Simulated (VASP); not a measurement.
# Settings for AgCl: self-consistent run

AgCl, molecule in box, 2 atoms in the cell. AM05; PAW potentials Cl, Ag (PBE set). VASP 6.6.1.

Wanted: energy within 1 meV/atom.

What the run is for: comparing ways to reach the ground state; Accuracy asked: standard.

POSCAR:
```
AgCl
1.0
   11.0000000000      0.0000000000      0.0000000000
    0.0000000000     10.0000000000      0.0000000000
    0.0000000000      0.0000000000     10.0000000000
Cl Ag
1 1
Direct
    0.5896227300      0.4673550000      0.5523000000
    0.4127409100      0.5368450000      0.4545000000
```

## Way to the ground state (with a PBE run first, the time holds both)

| Way to the ground state (with a PBE run first, the time holds both) | Energy less reference (meV/atom) | Time (s) |
|---|---|---|
| PBE orbitals, then all bands at once (ALGO All, ISEARCH 1): 24 + 40 SCF iterations | 0.0 | 266 |
| plain run (ALGO Normal): 33 SCF iterations | crashed | 105 |
| PBE orbitals, then ALGO Normal: 24 + 100 SCF iterations | no result | 395 |
| ALGO Fast: 100 SCF iterations | no result | 361 |
| all bands at once from scratch: 59 SCF iterations | 0.0 | 411 |
| PBE orbitals, then damped steps (TIME 0.2): 24 + 57 SCF iterations | 0.0 | 200 |
| PBE orbitals, then damped steps (TIME 0.5): 24 + 38 SCF iterations | 0.0 | 150 |
| linear mixing: 100 SCF iterations | no result | 356 |

Chosen: PBE orbitals, then damped steps (TIME 0.5): 24 + 38 SCF iterations, the fastest of those that reach the lowest result within the tolerance.

VASP's message at the runs that stop: ERROR FEXCP: supplied Exchange-correletion table is too small, maximal index : 3999.

## The input

INCAR.step1:
```
ISMEAR = 0
SIGMA = 0.03
LWAVE = True
LCHARG = True
ISIF = 0
NELM = 100
ALGO = Normal
PREC = Accurate
LASPH = True
LREAL = False
EDIFF = 1E-5
GGA_COMPAT = False
ENCUT = 400
EFERMI = MIDGAP
NELMDL = -8
GGA = PE
```

INCAR.step2:
```
GGA = AM
ISMEAR = 0
SIGMA = 0.03
LWAVE = False
LCHARG = False
ISIF = 0
NELM = 100
ALGO = Damped
PREC = Accurate
LASPH = True
LREAL = False
EDIFF = 1E-6
GGA_COMPAT = False
ENCUT = 400
EFERMI = MIDGAP
NELMDL = -8
ISTART = 1
TIME = 0.5
```

KPOINTS:
```
k-points
0
Gamma
  1 1 1
```

Commands (each step's output is kept before the next begins):
```
cat potpaw_PBE.64/Cl/POTCAR potpaw_PBE.64/Ag/POTCAR > POTCAR
cp INCAR.step1 INCAR
mpirun -np 1 vasp_gam > vasp.out
cp INCAR.step2 INCAR
mpirun -np 1 vasp_gam > vasp.out
```

The chosen input took VASP 6.6.1 150 s on 1 core (Intel Xeon Platinum 8375C @ 2.90GHz (Ice Lake)), a shared host.
